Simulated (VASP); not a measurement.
Method: PBE GGA, VASP's PBE PAW potentials (set 64) (plane waves; VASP).

A VASP calculation is set up with these files.

File KPOINTS:
```
Regular mesh
0
G
10 10 2
```

File POSCAR:
```
MoSe2
1.0
  3.3227726057   0.0000000000   0.0000000000
 -1.6613863029   2.8776059209   0.0000000000
  0.0000000000   0.0000000000  14.7505989790
Mo Se
2 4
direct
  0.6666670000   0.3333330000   0.7500000000
  0.3333330000   0.6666670000   0.2500000000
  0.6666670000   0.3333330000   0.3790000000
  0.3333330000   0.6666670000   0.8790000000
  0.3333330000   0.6666670000   0.6210000000
  0.6666670000   0.3333330000   0.1210000000
```

**INCAR**
```
! general
SYSTEM  = MoSe2
PREC    = Normal
ENCUT   = 400
LREAL   = .False.
LASPH   = .True.

! electronic loop
EDIFF   = 1E-5
NELM    = 100
NELMIN  = 4
ALGO    = Fast
LMAXMIX = 4

! smearing
ISMEAR  = 0
SIGMA   = 0.05

! functional
GGA     = PE

! ions
IBRION  = 2
NSW     = 20
ISIF    = 2
EDIFFG  = -0.03

! output
LWAVE   = .False.
LCHARG  = .False.
```

POTCAR, in this order: Mo_sv Se (PBE.64 set). Program: vasp_std.

Without a dispersion term in the relaxation, distances and binding between the weakly bound layers, chains or molecules are unreliable, and so is what depends on them.

Q: Estimate the energy per atom (σ→0).

A: 
The energy per atom (σ→0) comes out as -6.663 eV/atom.

OSZICAR:
```
...
RMM:   4    -0.399778370635E+02   -0.20932E-06   -0.80370E-09    42   0.289E-03
  14 F= -.39977837E+02 E0= -.39977837E+02  d E =-.585854E-04
       N       E                     dE             d eps       ncg     rms          rms(c)
DAV:   1    -0.399778816292E+02   -0.44775E-04   -0.61746E-04  1568   0.935E-02    0.183E-02
RMM:   2    -0.399778840044E+02   -0.23752E-05   -0.25558E-05   914   0.201E-02    0.766E-03
RMM:   3    -0.399778846698E+02   -0.66544E-06   -0.31298E-06   574   0.839E-03    0.413E-03
RMM:   4    -0.399778851136E+02   -0.44377E-06   -0.30995E-07   270   0.412E-03
  15 F= -.39977885E+02 E0= -.39977885E+02  d E =-.106635E-03
```

The compound is MoSe2 in the 2H layered structure. This run relaxes the ions in a fixed cell. Symmetry was kept, so distortions that lower it aren't found.
